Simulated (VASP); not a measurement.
# TiO2 (Anatase): X-ray absorption with a core hole, part 2 of 4

Wanted: the near-edge structure of TiO2 (Anatase). The cell is of the anatase type, one of the forms listed for this formula, which need not be the common one. The start is a cell from a database of measured crystal structures.

VASP 6.6.1, plane waves and PAW; the level of theory is named at each step.

So far. Step 2 (Relaxation): At PBE, with these data sets, the largest force is down to 0.0010 eV/Å.

**3. Supercell without a hole**

This step: LDA, no spin polarisation; plane waves and PAW (O, Ti_sv, O) (VASP 6.6.1).

System of this step: TiO2 (Anatase). The cell holds 72 atoms: 48 O and 24 Ti. Cell: a = 10.916 Å, b = 10.916 Å, c = 16.375 Å, α = 139.4°, β = 139.4°, γ = 58.7°. It derives from TiO2 (Anatase), repeated 2×2×3. Nearest the centre at fractional (0.104, 0.104, 0.000): O1 at 0.00 Å, Ti14 at 1.93 Å, Ti22 at 1.93 Å, Ti2 at 1.99 Å, O57 at 2.48 Å, O49 at 2.48 Å, O72 at 2.79 Å, O62 at 2.79 Å.

The cell without a hole gives, with ICORELEVEL = 1, the Kohn-Sham core levels of the initial state. It is a supercell, which puts a hole 9.3 Å from its nearest image.

INCAR reads:

```
SYSTEM = TiO2
PREC = Accurate
ENCUT = 400
EDIFF = 1E-05
NELM = 100
ISMEAR = 0
SIGMA = 0.05
LREAL = Auto
ALGO = Fast
GGA = CA
NBANDS = 344
LASPH = .TRUE.
LWAVE = .FALSE.
LCHARG = .FALSE.
NCORE = 8
ICORELEVEL = 1
```

POSCAR reads:

```
TiO2
1.0
   -3.7842000000      3.7842000000      9.5146000000
    3.7842000000     -3.7842000000      9.5146000000
    5.6763000000      5.6763000000    -14.2719000000
O Ti O
1 24 47
Direct
    0.1044752539      0.1044752539      0.0000000000
    0.0000000000      0.0000000000      0.0000000000
    0.0000000000      0.0000000000      0.3333333333
    0.0000000000      0.0000000000      0.6666666667
    0.0000000000      0.5000000000      0.0000000000
    0.0000000000      0.5000000000      0.3333333333
    0.0000000000      0.5000000000      0.6666666667
    0.5000000000      0.0000000000      0.0000000000
    0.5000000000      0.0000000000      0.3333333333
    0.5000000000      0.0000000000      0.6666666667
    0.5000000000      0.5000000000      0.0000000000
    0.5000000000      0.5000000000      0.3333333333
    0.5000000000      0.5000000000      0.6666666667
    0.3750000000      0.1250000000      0.1666666667
    0.3750000000      0.1250000000      0.5000000000
    0.3750000000      0.1250000000      0.8333333333
    0.3750000000      0.6250000000      0.1666666667
    0.3750000000      0.6250000000      0.5000000000
    0.3750000000      0.6250000000      0.8333333333
    0.8750000000      0.1250000000      0.1666666667
    0.8750000000      0.1250000000      0.5000000000
    0.8750000000      0.1250000000      0.8333333333
    0.8750000000      0.6250000000      0.1666666667
    0.8750000000      0.6250000000      0.5000000000
    0.8750000000      0.6250000000      0.8333333333
    0.1044752539      0.1044752539      0.3333333333
    0.1044752539      0.1044752539      0.6666666667
    0.1044752539      0.6044752539      0.0000000000
    0.1044752539      0.6044752539      0.3333333333
    0.1044752539      0.6044752539      0.6666666667
    0.6044752539      0.1044752539      0.0000000000
    0.6044752539      0.1044752539      0.3333333333
    0.6044752539      0.1044752539      0.6666666667
    0.6044752539      0.6044752539      0.0000000000
    0.6044752539      0.6044752539      0.3333333333
    0.6044752539      0.6044752539      0.6666666667
    0.4794752539      0.2294752539      0.1666666667
    0.4794752539      0.2294752539      0.5000000000
    0.4794752539      0.2294752539      0.8333333333
    0.4794752539      0.7294752539      0.1666666667
    0.4794752539      0.7294752539      0.5000000000
    0.4794752539      0.7294752539      0.8333333333
    0.9794752539      0.2294752539      0.1666666667
    0.9794752539      0.2294752539      0.5000000000
    0.9794752539      0.2294752539      0.8333333333
    0.9794752539      0.7294752539      0.1666666667
    0.9794752539      0.7294752539      0.5000000000
    0.9794752539      0.7294752539      0.8333333333
    0.2705247461      0.0205247461      0.1666666667
    0.2705247461      0.0205247461      0.5000000000
    0.2705247461      0.0205247461      0.8333333333
    0.2705247461      0.5205247461      0.1666666667
    0.2705247461      0.5205247461      0.5000000000
    0.2705247461      0.5205247461      0.8333333333
    0.7705247461      0.0205247461      0.1666666667
    0.7705247461      0.0205247461      0.5000000000
    0.7705247461      0.0205247461      0.8333333333
    0.7705247461      0.5205247461      0.1666666667
    0.7705247461      0.5205247461      0.5000000000
    0.7705247461      0.5205247461      0.8333333333
    0.3955247461      0.3955247461      0.0000000000
    0.3955247461      0.3955247461      0.3333333333
    0.3955247461      0.3955247461      0.6666666667
    0.3955247461      0.8955247461      0.0000000000
    0.3955247461      0.8955247461      0.3333333333
    0.3955247461      0.8955247461      0.6666666667
    0.8955247461      0.3955247461      0.0000000000
    0.8955247461      0.3955247461      0.3333333333
    0.8955247461      0.3955247461      0.6666666667
    0.8955247461      0.8955247461      0.0000000000
    0.8955247461      0.8955247461      0.3333333333
    0.8955247461      0.8955247461      0.6666666667
```

KPOINTS reads:

```
Automatic mesh
0
Gamma
2 2 2
0 0 0
```

The projector-augmented-wave data sets are O, Ti_sv and O (PBE family, release 64).

The run is started by

```bash
> mpirun -np 8 vasp_std
```

What it wrote:

```text
[banner, memory and clock lines left out]
running    8 mpi-ranks, on    1 nodes
 distrk:  each k-point on    8 cores,    1 groups
 distr:  one band on    8 cores,    1 groups

 POSCAR found type information on POSCAR O TiO
 POSCAR found :  3 types and      72 ions
 [... a notice as in an earlier step ...]

|                                                                             |
|               ----> ADVICE to this user running VASP <----                  |
|                                                                             |
|     You enforced a specific xc type in the INCAR file but a different       |
|     [... a line on the potential file left out ...]
|     I HOPE YOU KNOW WHAT YOU ARE DOING!                                     |
|                                                                             |

 LDA part: xc-table for (Slater(with rela. corr.)+CA(PZ))
 , standard interpolation
 POSCAR, INCAR and KPOINTS ok, starting setup
 FFT: planning ... GRIDC
 FFT: planning ... GRID_SOFT
 FFT: planning ... GRID
 WAVECAR not read
 entering main loop
       N       E                     dE             d eps       ncg     rms          rms(c)
DAV:   1     0.878851965949E+04    0.87885E+04   -0.23919E+05  5512   0.167E+03
DAV:   2     0.117654127179E+04   -0.76120E+04   -0.72539E+04  5504   0.563E+02
DAV:   3    -0.714243578398E+03   -0.18908E+04   -0.18332E+04  6512   0.251E+02
DAV:   4    -0.888339445412E+03   -0.17410E+03   -0.17351E+03  7816   0.837E+01
DAV:   5    -0.901641343427E+03   -0.13302E+02   -0.13296E+02  8720   0.182E+01    0.111E+02
RMM:   6    -0.708515582516E+03    0.19313E+03   -0.11590E+03  8188   0.620E+01    0.319E+01
RMM:   7    -0.703511985767E+03    0.50036E+01   -0.95503E+01  7872   0.204E+01    0.260E+01
RMM:   8    -0.707200560552E+03   -0.36886E+01   -0.61879E+01  8117   0.145E+01    0.223E+01
RMM:   9    -0.706364458727E+03    0.83610E+00   -0.21839E+01  8492   0.837E+00    0.474E+00
RMM:  10    -0.707563212029E+03   -0.11988E+01   -0.10448E+01  9556   0.398E+00    0.972E+00
WARNING in EDDRMM: call to ZHEGV failed, returncode =   8  4    122
RMM:  11    -0.707483171240E+03    0.80041E-01   -0.41818E+00  8488   0.420E+00    0.431E+00
RMM:  12    -0.707638927205E+03   -0.15576E+00   -0.18930E+00 10748   0.173E+00    0.460E+00
RMM:  13    -0.707699295680E+03   -0.60368E-01   -0.62329E-01 10809   0.817E-01    0.519E+00
RMM:  14    -0.707704998204E+03   -0.57025E-02   -0.16802E-01 10792   0.473E-01    0.518E+00
RMM:  15    -0.707691396599E+03    0.13602E-01   -0.61735E-02 10064   0.386E-01    0.451E+00
RMM:  16    -0.707654792475E+03    0.36604E-01   -0.64040E-02  9552   0.546E-01    0.299E+00
RMM:  17    -0.707647313903E+03    0.74786E-02   -0.22022E-02 10094   0.269E-01    0.252E+00
WARNING in EDDRMM: call to ZHEGV failed, returncode =   6  3     64
RMM:  18    -0.707645364255E+03    0.19496E-02   -0.65066E-03 10456   0.139E-01    0.225E+00
RMM:  19    -0.707634831744E+03    0.10533E-01   -0.26023E-02 10426   0.325E-01    0.123E+00
WARNING in EDDRMM: call to ZHEGV failed, returncode =   8  4    299
RMM:  20    -0.707632464482E+03    0.23673E-02   -0.27207E-02 10569   0.290E-01    0.425E-01
RMM:  21    -0.707632565095E+03   -0.10061E-03   -0.53582E-03 10353   0.125E-01    0.129E-01
WARNING in EDDRMM: call to ZHEGV failed, returncode =   8  4    287
WARNING in EDDRMM: call to ZHEGV failed, returncode =   8  4    126
RMM:  22    -0.707632619978E+03   -0.54883E-04   -0.17539E-03 10410   0.655E-02    0.225E-01
RMM:  23    -0.707632427394E+03    0.19258E-03   -0.51260E-04  9337   0.453E-02    0.146E-01
WARNING in EDDRMM: call to ZHEGV failed, returncode =   6  3    293
RMM:  24    -0.707632369836E+03    0.57558E-04   -0.43984E-04  9346   0.380E-02    0.881E-02
WARNING in EDDRMM: call to ZHEGV failed, returncode =   6  3    141
WARNING in EDDRMM: call to ZHEGV failed, returncode =   6  3    241
WARNING in EDDRMM: call to ZHEGV failed, returncode =   6  3    266
RMM:  25    -0.707632371474E+03   -0.16388E-05   -0.18498E-04 10006   0.238E-02    0.547E-02
RMM:  26    -0.707632370284E+03    0.11900E-05   -0.49746E-05  7241   0.144E-02
   1 F= -.70763237E+03 E0= -.70763237E+03  d E =-.154898E-10
```

It took 27 min on 8 MPI ranks of Intel Xeon 6975P-C (Granite Rapids), shared host; peak memory 2.5 GiB; 2.9 h of CPU time.

From OUTCAR (step 3):

```text
  LATTYP: Found a base centered monoclinic cell.
 ALAT       =    18.6625471648
 B/A-ratio  =     0.5735194575
 C/A-ratio  =     0.5000000000
 COS(beta)  =    -0.4801605566

 Subroutine GETGRP returns: Found  1 space group operations
 (whereof  1 operations were pure point group operations)

The static configuration has the point symmetry C_1 .

 Found      8 irreducible k-points:

   k-points           NKPTS =      8   k-points in BZ     NKDIM =      8   number of bands    NBANDS=    344

   dimension x,y,z NGX =    72 NGY =   72 NGZ =  108
   dimension x,y,z NGXF=   144 NGYF=  144 NGZF=  216

   ENCUT  =  400.0 eV  29.40 Ry    5.42 a.u.  17.80 17.80 26.70*2*pi/ulx,y,z

   NELECT =     576.0000    total number of electrons

 the core state eigenenergies are
   1-  1s   -501.3494
   2-  1s  -4859.4831  2s   -528.4355  2p   -435.6921
   3-  1s  -4859.4831  2s   -528.4355  2p   -435.6921
   4-  1s  -4859.4831  2s   -528.4355  2p   -435.6921
   5-  1s  -4859.4831  2s   -528.4355  2p   -435.6921
   6-  1s  -4859.4831  2s   -528.4355  2p   -435.6921
   7-  1s  -4859.4831  2s   -528.4355  2p   -435.6921
   8-  1s  -4859.4831  2s   -528.4355  2p   -435.6921
   9-  1s  -4859.4831  2s   -528.4355  2p   -435.6921
  10-  1s  -4859.4831  2s   -528.4355  2p   -435.6921
  11-  1s  -4859.4832  2s   -528.4356  2p   -435.6921
  12-  1s  -4859.4831  2s   -528.4355  2p   -435.6921
  13-  1s  -4859.4831  2s   -528.4355  2p   -435.6921
  14-  1s  -4859.4831  2s   -528.4355  2p   -435.6921
  15-  1s  -4859.4831  2s   -528.4355  2p   -435.6921
  16-  1s  -4859.4831  2s   -528.4355  2p   -435.6921
  17-  1s  -4859.4831  2s   -528.4355  2p   -435.6921
  18-  1s  -4859.4831  2s   -528.4355  2p   -435.6921
  19-  1s  -4859.4831  2s   -528.4355  2p   -435.6921
  20-  1s  -4859.4831  2s   -528.4355  2p   -435.6921
  21-  1s  -4859.4831  2s   -528.4355  2p   -435.6921
  22-  1s  -4859.4831  2s   -528.4355  2p   -435.6921
  23-  1s  -4859.4831  2s   -528.4355  2p   -435.6921
  24-  1s  -4859.4831  2s   -528.4355  2p   -435.6921
  25-  1s  -4859.4831  2s   -528.4355  2p   -435.6921
  26-  1s   -501.3494
  27-  1s   -501.3494
  28-  1s   -501.3494
  29-  1s   -501.3495
  30-  1s   -501.3494
  31-  1s   -501.3495
  32-  1s   -501.3494
  33-  1s   -501.3494
  34-  1s   -501.3494
  35-  1s   -501.3494
  36-  1s   -501.3495
  37-  1s   -501.3494
  38-  1s   -501.3494
  39-  1s   -501.3494
[...]
71-  1s   -501.3494
  72-  1s   -501.3494

 E-fermi :   3.2276

 k-point     1 :       0.0000    0.0000    0.0000
  band No.  band energies     occupation
    ...
    284       2.6169      2.00000
    285       2.9240      2.00000
    286       2.9240      2.00000
    287       3.0005      2.00000
    288       3.0005      2.00000
    289       5.0099      0.00000
    290       5.7755      0.00000
    291       5.8855      0.00000
    292       5.8858      0.00000
    293       5.8859      0.00000
    ...

 k-point     2 :       0.5000    0.0000   -0.0000
  band No.  band energies     occupation
    ...
    284       2.6822      2.00000
    285       2.7364      2.00000
    286       2.7364      2.00000
    287       2.8822      2.00000
    288       2.8822      2.00000
    289       5.6578      0.00000
    290       5.6580      0.00000
    291       5.8926      0.00000
    292       5.8938      0.00000
    293       5.9039      0.00000
    ...

  Total      -64.4014618    -64.4026084    -67.4634417     -0.0085441      0.0792925      0.0792438
  in kB     -126.2165658   -126.2188130   -132.2175568     -0.0167450      0.1554007      0.1553051
  external PRESSURE =    -128.2176452 kB  Pullay stress =       0.0000000 kB

  energy-cutoff  :      400.00
  volume of cell :      817.50
      direct lattice vectors                 reciprocal lattice vectors
    -3.784200000  3.784200000  9.514600000     0.000000000  0.132128323  0.052550817
     3.784200000 -3.784200000  9.514600000     0.132128323  0.000000000  0.052550817
     5.676300000  5.676300000-14.271900000     0.088085549  0.088085549  0.000000000

 POSITION                                       TOTAL-FORCE (eV/Angst)
 -----------------------------------------------------------------------------------
      0.00000      0.00000      1.98808        -0.000196     -0.000078     -0.211012
      0.00000      0.00000      0.00000        -0.000013      0.000020      0.000116
      1.89210      1.89210     -4.75730        -0.000053     -0.000004     -0.000076
      3.78420      3.78420     -9.51460         0.000014     -0.000002      0.000013
      1.89210     -1.89210      4.75730         0.000082     -0.000069     -0.000053
      3.78420     -0.00000      0.00000         0.000100     -0.000023     -0.000102
      5.67630      1.89210     -4.75730         0.000011     -0.000044     -0.000044
     -1.89210      1.89210      4.75730        -0.000050     -0.000136      0.000033
     -0.00000      3.78420      0.00000        -0.000064     -0.000120      0.000014
      1.89210      5.67630     -4.75730         0.000075      0.000111      0.000129
      0.00000      0.00000      9.51460         0.000081     -0.000010      0.000161
      1.89210      1.89210      4.75730         0.000049      0.000054     -0.000146
      3.78420      3.78420     -0.00000         0.000081      0.000226     -0.000056
      0.00000      1.89210      2.37865         0.000022     -0.000102     -0.000100
      1.89210      3.78420     -2.37865        -0.000030      0.000146      0.000019
      3.78420      5.67630     -7.13595         0.000241     -0.000240     -0.000158
      1.89210      0.00000      7.13595        -0.000046     -0.000186     -0.000065
      3.78420      1.89210      2.37865        -0.000046     -0.000014      0.000140
      5.67630      3.78420     -2.37865        -0.000017     -0.000053     -0.000060
     -1.89210      3.78420      7.13595        -0.000059     -0.000089     -0.000081
      0.00000      5.67630      2.37865         0.000153     -0.000038      0.000123
      1.89210      7.56840     -2.37865        -0.000101     -0.000097      0.000037
      0.00000      1.89210     11.89325        -0.000098     -0.000239     -0.000095
      1.89210      3.78420      7.13595        -0.000140     -0.000124     -0.000050
      3.78420      5.67630      2.37865         0.000066     -0.000103     -0.000141
      1.89210      1.89210     -2.76922        -0.000210     -0.000111     -0.210929
      3.78420      3.78420     -7.52652        -0.000202     -0.000130     -0.210987
      1.89210     -1.89210      6.74538        -0.000197     -0.000081     -0.211013
      3.78420     -0.00000      1.98808        -0.000192     -0.000079     -0.210994
      5.67630      1.89210     -2.76922        -0.000204     -0.000090     -0.210948
     -1.89210      1.89210      6.74538        -0.000202     -0.000083     -0.210947
     -0.00000      3.78420      1.98808        -0.000191     -0.000074     -0.211006
      1.89210      5.67630     -2.76922        -0.000185     -0.000060     -0.210980
      0.00000      0.00000     11.50268        -0.000195     -0.000099     -0.210969
      1.89210      1.89210      6.74538        -0.000197     -0.000089     -0.210973
      3.78420      3.78420      1.98808        -0.000185     -0.000105     -0.210976
      0.00000      1.89210      4.36673        -0.000106     -0.000185     -0.210988
      1.89210      3.78420     -0.39057        -0.000131     -0.000163     -0.210989
[...]
-----------------------------------------------------------------------------------
    total drift:                                0.000428     -0.001555     -0.000788

  FREE ENERGIE OF THE ION-ELECTRON SYSTEM (eV)
  ---------------------------------------------------
  free  energy   TOTEN  =      -707.6323702845 eV

  energy  without entropy=     -707.6323702845  energy(sigma->0) =     -707.63237028

[... 6 further parts left out ...]
```

These are scalar-relativistic Kohn-Sham levels of the ground state, with no core hole, so they are not binding energies. The PAW data sets were made with PBE, though LDA sets exist; this is a small mismatch.

Numbers from this step:

```yaml
free_energy_toten: -707.6324 eV
fermi_energy: 3.228 eV
pressure: -12.82 GPa
```

The two shallowest core shells; atoms whose shallowest level rounds to another's at 0.01 eV are left out. Core levels, by row:

```
atom  shell  level below the valence-band top (eV)
  O1     1s                                  504.4
 Ti2     2s                                  531.4
 Ti2     2p                                  438.7
```

(Part 2 of 4 ends here.)

[Lines on the potential files, build, host, timing and source positions are cut from VASP's logs without a mark.]

[Logs are printed without paths, hosts, clocks, repeated set-up lines and the standing remarks that a program may print on its own settings, such as how far it seeks lower states.]

[Hosts, paths, dates, database ids (printed as entryN), source tags and the programs' standing remarks are cut or masked in the printed files.]
